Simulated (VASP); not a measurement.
These are PBEsol GGA, VASP's PBE PAW potentials (set 64) (plane waves; VASP) values and carry that method's errors.

A VASP calculation is set up with these files.

**INCAR**
```
# general
SYSTEM =PbO
PREC   =Accurate
ENCUT  =620
LREAL  =.FALSE.   # projection in real space or not
LASPH  =.TRUE.   # aspherical one-centre terms

# electronic loop
EDIFF  =1E-6
NELM   =100   # most electronic steps
ALGO   =Normal   # blocked Davidson
LMAXMIX=4   # l cut-off of mixed one-centre charges

# smearing
ISMEAR =0   # Gaussian
SIGMA  =0.05   # width (eV)

# functional
GGA    =PS   # PBEsol

# ions
IBRION =2   # conjugate gradients
NSW    =40
ISIF   =3   # ions, shape and volume
EDIFFG =-0.02
PSTRESS=450   # kbar

# output
LWAVE  =.FALSE.
LCHARG =.FALSE.
```

### KPOINTS
```
Automatic mesh
0
Gamma
6 6 7
0 0 0
```

File POSCAR:
```
PbO
1
    3.9689030054     0.0000000000     0.0000000000
    0.0000000000     3.9689030054    -0.0000000000
    0.0000000000     0.0000000000     3.2272738597
Pb O
2 2
Direct
  0.5000000000   0.0000000000   0.6652725886
  1.0000000000   0.5000000000   0.3347274114
  0.5000000000   0.5000000000   1.0000000000
  0.0000000000   0.0000000000   1.0000000000
```

POTCAR, in this order: Pb_d O (PBE.64 set). Program: vasp_std.

What VASP printed:

**OSZICAR**
```
       N       E                     dE             d eps       ncg     rms          rms(c)
DAV:   1     0.489366169510E+03    0.48937E+03   -0.23284E+04  1920   0.260E+03
DAV:   2     0.316752218818E+02   -0.45769E+03   -0.45013E+03  2032   0.575E+02
DAV:   3    -0.223054970401E+02   -0.53981E+02   -0.52828E+02  2512   0.207E+02
DAV:   4    -0.238244431563E+02   -0.15189E+01   -0.15178E+01  2088   0.364E+01
DAV:   5    -0.238699042471E+02   -0.45461E-01   -0.45453E-01  2600   0.636E+00    0.107E+01
DAV:   6    -0.205369335221E+02    0.33330E+01   -0.18834E+01  3016   0.459E+01    0.377E+00
DAV:   7    -0.205121693567E+02    0.24764E-01   -0.17719E+00  2392   0.108E+01    0.207E+00
DAV:   8    -0.204972813991E+02    0.14888E-01   -0.45654E-01  2752   0.561E+00    0.991E-01
DAV:   9    -0.204746688097E+02    0.22613E-01   -0.13045E-01  3064   0.377E+00    0.124E-01
DAV:  10    -0.204755114855E+02   -0.84268E-03   -0.10385E-02  2712   0.983E-01    0.563E-02
DAV:  11    -0.204754474661E+02    0.64019E-04   -0.68141E-04  3096   0.308E-01    0.160E-02
DAV:  12    -0.204754497852E+02   -0.23191E-05   -0.76462E-05  2160   0.636E-02    0.896E-03
DAV:  13    -0.204754485082E+02    0.12770E-05   -0.49200E-06  1944   0.283E-02    0.208E-03
DAV:  14    -0.204754485956E+02   -0.87393E-07   -0.10223E-06  1096   0.128E-02
   1 F= -.61970756E+01 E0= -.61969732E+01  d E =-.619708E+01
       N       E                     dE             d eps       ncg     rms          rms(c)
DAV:   1    -0.205115530889E+02   -0.36105E-01   -0.75123E-02  2264   0.485E+00    0.284E-01
DAV:   2    -0.205097296401E+02    0.18234E-02   -0.67480E-03  2592   0.114E+00    0.865E-02
DAV:   3    -0.205094676674E+02    0.26197E-03   -0.78453E-04  2536   0.646E-01    0.239E-02
DAV:   4    -0.205094563441E+02    0.11323E-04   -0.14897E-04  2888   0.165E-01    0.791E-03
DAV:   5    -0.205094544883E+02    0.18557E-05   -0.13675E-05  2696   0.426E-02    0.343E-03
DAV:   6    -0.205094537546E+02    0.73374E-06   -0.17856E-06  1104   0.330E-02
   2 F= -.61969704E+01 E0= -.61968660E+01  d E =0.105177E-03
       N       E                     dE             d eps       ncg     rms          rms(c)
DAV:   1    -0.204869414030E+02    0.22513E-01   -0.35947E-02  2256   0.335E+00    0.197E-01
DAV:   2    -0.204860620747E+02    0.87933E-03   -0.32405E-03  2576   0.790E-01    0.601E-02
DAV:   3    -0.204859366332E+02    0.12544E-03   -0.37740E-04  2536   0.448E-01    0.165E-02
DAV:   4    -0.204859341555E+02    0.24777E-05   -0.70857E-05  2880   0.113E-01    0.548E-03
DAV:   5    -0.204859365813E+02   -0.24259E-05   -0.60807E-06  2064   0.291E-02    0.235E-03
DAV:   6    -0.204859365776E+02    0.37808E-08   -0.11924E-06  1072   0.263E-02
   3 F= -.61971033E+01 E0= -.61970004E+01  d E =-.277160E-04
```

### OUTCAR
```
------------------------ aborting loop because EDIFF is reached ----------------------------------------
  FORCE on cell =-STRESS in cart. coord.  units (eV):
  Direction    XX          YY          ZZ          XY          YZ          ZX
  --------------------------------------------------------------------------------------
  Total       14.2728299     14.2728299     14.3011289      0.0000000      0.0000000      0.0000000
  in kB      449.4960056    449.4960056    450.3872285      0.0000000      0.0000000      0.0000000
  external PRESSURE =      -0.2069201 kB  Pullay stress =     450.0000000 kB
  volume of cell :       50.87
      direct lattice vectors                 reciprocal lattice vectors
     3.969731053  0.000000000  0.000000000     0.251906234  0.000000000  0.000000000
     0.000000000  3.969731053  0.000000000     0.000000000  0.251906234 -0.000000000
     0.000000000  0.000000000  3.228290942     0.000000000  0.000000000  0.309761424
 POSITION                                       TOTAL-FORCE (eV/Angst)
 -----------------------------------------------------------------------------------
      1.98487      3.96973      2.14750         0.000000     -0.000000     -0.006325
      0.00000      1.98487      1.08079         0.000000      0.000000      0.006325
      1.98487      1.98487      0.00000         0.000000      0.000000      0.000000
      0.00000      0.00000      0.00000         0.000000     -0.000000      0.000000
 -----------------------------------------------------------------------------------
    total drift:                                0.000000      0.000000      0.000000
  FREE ENERGIE OF THE ION-ELECTRON SYSTEM (eV)
  ---------------------------------------------------
  free  energy   TOTEN  =       -20.4859365776 eV

  energy  without entropy=      -20.4857307683  energy(sigma->0) =      -20.48583367
  enthalpy is  TOTEN    =        -6.1971033256 eV   P V=       14.2888332520

 reached required accuracy - stopping structural energy minimisation
```
(Selected blocks of OUTCAR.)

File CONTCAR:
```
PbO
   1.00000000000000
     3.9697310530281276    0.0000000000000000    0.0000000000000000
     0.0000000000000000    3.9697310530281276    0.0000000000000000
     0.0000000000000000    0.0000000000000000    3.2282909424360775
  Pb              O
     2     2
Direct
     0.5000000000000000    1.0000000000000000    0.6652122012558682
     0.0000000000000000    0.5000000000000000    0.3347877987441318
     0.5000000000000000    0.5000000000000000    0.0000000000000000
     0.0000000000000000    0.0000000000000000    0.0000000000000000
```

The relaxation has no dispersion term. That matters most for the loosely stacked layers at ambient pressure; here the external pressure holds them close together.

The compound is PbO in the litharge structure. This run relaxes it under an external pressure of 45 GPa. Other phases weren't compared, so it doesn't show that litharge is stable there. Symmetry was kept, so distortions that lower it aren't found.
